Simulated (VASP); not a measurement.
A cell of Tm (hcp) near equilibrium:

```yaml
crystal:
  lattice:
    - [1.77946, -3.08211, 0.00000]
    - [1.77946, 3.08211, 0.00000]
    - [0.00000, 0.00000, 5.52231]
  atoms:
    - { symbol: Tm, position: [0.33333, 0.66667, 0.25000] }
    - { symbol: Tm, position: [0.66667, 0.33333, 0.75000] }
```

These are PBE GGA, VASP's PBE PAW potentials (set 64) (plane waves; VASP) values and carry that method's errors.

The 4f electrons are frozen in the core of the lanthanide potential, so 4f levels and their magnetism are missing.

| run | ΔE (meV/atom) | σxx | σyy | σzz | largest shear component, with its sign (GPa) | largest force (eV/Å) |
|---|---|---|---|---|---|---|
| as it is | 0.0 | 0.11 | 0.11 | 0.00 | 0.00 | 0.000 |
| after one change | 17.8 | -2.96 | -1.19 | -2.95 | 0.00 | 0.030 |
Stress is in GPa, positive when the cell is compressed.

Problem. Which change was made?
A. biaxial strain of +3.0 % in the xz plane
B. uniaxial strain of -4.0 % along z
C. isotropic strain of -1.0 %
D. atom 1 (Tm) moved by 0.200 Å along x

Solution. A, biaxial strain of +3.0 % in the xz plane

The crystal is elemental Tm, a metal, in the hcp structure.
